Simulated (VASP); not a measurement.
Method: LDA (Ceperley-Alder, Perdew-Zunger), VASP's LDA PAW potentials (set 64) (plane waves; VASP 6.6.1).

VASP ran on this input.

### INCAR
```
# general
SYSTEM             =InP
PREC               =Accurate
ENCUT              =500   # plane-wave cut-off (eV)
LREAL              =.FALSE.
LASPH              =.TRUE.   # aspherical one-centre terms

# electronic loop
EDIFF              =1E-6   # SCF stop (eV)
NELM               =100   # most electronic steps
ALGO               =Normal
LMAXMIX            =4   # l cut-off of mixed one-centre charges

# smearing
ISMEAR             =0   # Gaussian
SIGMA              =0.05   # width (eV)

# ions
IBRION             =2   # conjugate gradients
NSW                =30   # most ionic steps
ISIF               =3
EDIFFG             =-0.01

# output
LWAVE              =.FALSE.
LCHARG             =.FALSE.

# other
LATTICE_CONSTRAINTS=.FALSE. .FALSE. .TRUE.
```

### KPOINTS
```
Automatic mesh
0
Gamma
4 6 6
0 0 0
```

POSCAR:
```
InP
1
    5.9291931491     0.0000000000     0.0000000000
    0.0000000000     4.2080187045     0.0000000000
    0.0000000000     0.0000000000     4.0595003973
In P
2 2
Direct
  0.0000000000   0.0000000000   0.0000000000
  0.5000000000   0.5000000000   0.5000000000
  0.2500000000   0.0000000000   0.5000000000
  0.7500000000   0.5000000000   0.0000000000
```

POTCAR, in this order: In_d P (LDA.64 set). Program: vasp_std.

The run wrote:

### OSZICAR
```
       N       E                     dE             d eps       ncg     rms          rms(c)
DAV:   1     0.295392915428E+03    0.29539E+03   -0.16506E+04  2112   0.180E+03
DAV:   2     0.113407758522E+02   -0.28405E+03   -0.27931E+03  2130   0.420E+02
DAV:   3    -0.189245252256E+02   -0.30265E+02   -0.29946E+02  2654   0.152E+02
DAV:   4    -0.201055056250E+02   -0.11810E+01   -0.11789E+01  2572   0.317E+01
DAV:   5    -0.201674522311E+02   -0.61947E-01   -0.61941E-01  3270   0.652E+00    0.825E+00
DAV:   6    -0.193820175576E+02    0.78543E+00   -0.17486E+00  2910   0.183E+01    0.474E+00
DAV:   7    -0.193098851705E+02    0.72132E-01   -0.59217E-01  3234   0.482E+00    0.158E+00
DAV:   8    -0.192980998876E+02    0.11785E-01   -0.73343E-02  3248   0.320E+00    0.667E-01
DAV:   9    -0.192972953540E+02    0.80453E-03   -0.13301E-02  2910   0.178E+00    0.215E-01
DAV:  10    -0.192968885819E+02    0.40677E-03   -0.16116E-03  3278   0.583E-01    0.109E-01
DAV:  11    -0.192969003056E+02   -0.11724E-04   -0.37662E-04  3282   0.166E-01    0.103E-01
DAV:  12    -0.192968972327E+02    0.30729E-05   -0.53158E-05  2662   0.473E-02    0.231E-02
DAV:  13    -0.192968963606E+02    0.87214E-06   -0.46568E-06  2162   0.220E-02
   1 F= -.19296896E+02 E0= -.19296896E+02  d E =-.192969E+02
       N       E                     dE             d eps       ncg     rms          rms(c)
DAV:   1    -0.193402403100E+02   -0.43343E-01   -0.35231E+00  3288   0.200E+01    0.142E+00
DAV:   2    -0.193134006069E+02    0.26840E-01   -0.14073E-01  2886   0.582E+00    0.532E-01
DAV:   3    -0.193051698320E+02    0.82308E-02   -0.21733E-02  2908   0.228E+00    0.231E-01
DAV:   4    -0.193046887897E+02    0.48104E-03   -0.32781E-03  2800   0.527E-01    0.145E-01
DAV:   5    -0.193045715221E+02    0.11727E-03   -0.26561E-04  3422   0.252E-01    0.540E-02
DAV:   6    -0.193045722205E+02   -0.69842E-06   -0.56332E-05  2996   0.682E-02    0.200E-02
DAV:   7    -0.193045719801E+02    0.24039E-06   -0.32210E-06  1862   0.238E-02
   2 F= -.19304572E+02 E0= -.19304572E+02  d E =-.767562E-02
       N       E                     dE             d eps       ncg     rms          rms(c)
DAV:   1    -0.193065688710E+02   -0.19967E-02   -0.14200E-01  3288   0.382E+00    0.296E-01
DAV:   2    -0.193054513627E+02    0.11175E-02   -0.59020E-03  2866   0.122E+00    0.106E-01
DAV:   3    -0.193051221794E+02    0.32918E-03   -0.88618E-04  2884   0.453E-01    0.494E-02
DAV:   4    -0.193051006979E+02    0.21482E-04   -0.13994E-04  2828   0.110E-01    0.296E-02
DAV:   5    -0.193050962021E+02    0.44957E-05   -0.11378E-05  3050   0.544E-02    0.808E-03
DAV:   6    -0.193050964085E+02   -0.20634E-06   -0.27696E-06  1596   0.158E-02
   3 F= -.19305096E+02 E0= -.19305096E+02  d E =-.820005E-02
       N       E                     dE             d eps       ncg     rms          rms(c)
DAV:   1    -0.193087663925E+02   -0.36702E-02   -0.17724E-01  3218   0.472E+00    0.359E-01
DAV:   2    -0.193065109472E+02    0.22554E-02   -0.75769E-03  2736   0.150E+00    0.140E-01
DAV:   3    -0.193059989530E+02    0.51199E-03   -0.16958E-03  2950   0.649E-01    0.802E-02
DAV:   4    -0.193059840048E+02    0.14948E-04   -0.19200E-04  2484   0.146E-01    0.397E-02
DAV:   5    -0.193059713408E+02    0.12664E-04   -0.21640E-05  3612   0.718E-02    0.220E-02
DAV:   6    -0.193059711588E+02    0.18201E-06   -0.53488E-06  2304   0.221E-02
   4 F= -.19305971E+02 E0= -.19305971E+02  d E =-.874750E-03
       N       E                     dE             d eps       ncg     rms          rms(c)
DAV:   1    -0.193078966590E+02   -0.19253E-02   -0.10500E-01  3218   0.365E+00    0.277E-01
DAV:   2    -0.193065553848E+02    0.13413E-02   -0.44926E-03  2738   0.116E+00    0.108E-01
DAV:   3    -0.193062501888E+02    0.30520E-03   -0.10105E-03  2964   0.502E-01    0.617E-02
DAV:   4    -0.193062412962E+02    0.88926E-05   -0.11460E-04  2496   0.113E-01    0.303E-02
DAV:   5    -0.193062338117E+02    0.74845E-05   -0.12742E-05  3386   0.553E-02    0.165E-02
DAV:   6    -0.193062336582E+02    0.15345E-06   -0.26649E-06  1588   0.172E-02
   5 F= -.19306234E+02 E0= -.19306234E+02  d E =-.113725E-02
```

File OUTCAR:
```
------------------------ aborting loop because EDIFF is reached ----------------------------------------
  FORCE on cell =-STRESS in cart. coord.  units (eV):
  Direction    XX          YY          ZZ          XY          YZ          ZX
  --------------------------------------------------------------------------------------
  Total       -1.4230528     -1.9224171     -0.0215929      0.0000000      0.0000000      0.0000000
  in kB      -22.4424547    -30.3177501     -0.3405332      0.0000000      0.0000000      0.0000000
  external PRESSURE =     -17.7002460 kB  Pullay stress =       0.0000000 kB
  volume of cell :      101.59
      direct lattice vectors                 reciprocal lattice vectors
     5.929193149  0.000000000  0.000000000     0.168657012  0.000000000  0.000000000
     0.000000000  4.208018704  0.000000000     0.000000000  0.237641529  0.000000000
     0.000000000  0.000000000  4.071814345     0.000000000  0.000000000  0.245590765
  FREE ENERGIE OF THE ION-ELECTRON SYSTEM (eV)
  ---------------------------------------------------
  free  energy   TOTEN  =       -19.3062336582 eV

  energy  without entropy=      -19.3062336351  energy(sigma->0) =      -19.30623365

 reached required accuracy - stopping structural energy minimisation
```
(Selected blocks of OUTCAR.)

File CONTCAR:
```
InP
   1.00000000000000
     5.9291931490999996    0.0000000000000000    0.0000000000000000
     0.0000000000000000    4.2080187044999997    0.0000000000000000
     0.0000000000000000    0.0000000000000000    4.0718143450894075
  In              P
     2     2
Direct
     0.9974074636864566    0.0000000000000000    0.0000000000000000
     0.4974074636864566    0.5000000000000000    0.5000000000000000
     0.2525925363135434    0.0000000000000000    0.5000000000000000
     0.7525925363135434    0.5000000000000000    0.0000000000000000
```

The compound is InP in the zinc blende structure. This cell is a bulk model of a (110) film, without vacuum or surfaces: the first two axes are held at an in-plane strain of about +2 % each, and only the third, along the film's normal, relaxes. The held axes aren't exactly in the ratio √2 of cubic zinc blende, so the two strains differ slightly when measured from a cubic crystal. Symmetry was kept, so distortions that lower it aren't found.
